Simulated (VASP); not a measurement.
Level of theory: LDA (Ceperley-Alder, Perdew-Zunger), VASP's LDA PAW potentials (set 64) (plane waves; VASP 6.6.1).

VASP input:

File POSCAR:
```
TiAl
1
    2.7684675102     0.0000000000     0.0000000000
    0.0000000000     2.7684675102     0.0000000000
    0.0000000000     0.0000000000     3.9905586327
Ti Al
1 1
Direct
  0.5000000000   0.5000000000   0.5000000000
  0.0000000000   0.0000000000   1.0000000000
```

**INCAR**
```
SYSTEM = TiAl
PREC = Accurate
ENCUT = 400
EDIFF = 1E-6
NELM = 100
ALGO = Normal
LREAL = .FALSE.
LASPH = .TRUE.
ISMEAR = 1
SIGMA = 0.1
LMAXMIX = 4
LWAVE = .FALSE.
LCHARG = .FALSE.
IBRION = 2
ISIF = 3
NSW = 60
EDIFFG = -0.01
```

File KPOINTS:
```
Automatic mesh
0
Gamma
12 12 8
0 0 0
```

POTCAR, in this order: Ti_sv Al (LDA.64 set). Program: vasp_std.

Task: Estimate the energy per atom (σ→0), volume per atom, band gap (on the k-mesh).

Result: 
| Quantity | Value |
|---|---|
| energy per atom (σ→0) | -6.792 eV/atom |
| band gap (on the k-mesh) | none (metal, semimetal or under 0.01 eV) |
| volume per atom | 15.27 Å^3/atom |

### OSZICAR
```
...
DAV:   1    -0.135838372531E+02   -0.64214E-03   -0.12733E-02  3542   0.176E+00    0.224E-01
DAV:   2    -0.135832687757E+02    0.56848E-03   -0.50884E-03  3700   0.892E-01    0.560E-02
DAV:   3    -0.135831787028E+02    0.90073E-04   -0.54899E-04  3658   0.237E-01    0.169E-02
DAV:   4    -0.135831840270E+02   -0.53242E-05   -0.79139E-05  3645   0.702E-02    0.119E-02
DAV:   5    -0.135831932798E+02   -0.92528E-05   -0.14174E-05  4510   0.241E-02    0.663E-03
DAV:   6    -0.135831963708E+02   -0.30911E-05   -0.77943E-06  4237   0.153E-02    0.213E-03
DAV:   7    -0.135831965046E+02   -0.13374E-06   -0.37093E-07  1695   0.480E-03
   2 F= -.13583197E+02 E0= -.13583314E+02  d E =-.189092E-05
```

The structure comes from a computed database's TiAl entry (P4/mmm); how it stands against other phases isn't given here. This run relaxes it. Symmetry was kept, so distortions that lower it aren't found. The start is the result of an earlier pass. The electron count is odd and the run is not spin-polarised, which forces a metal.
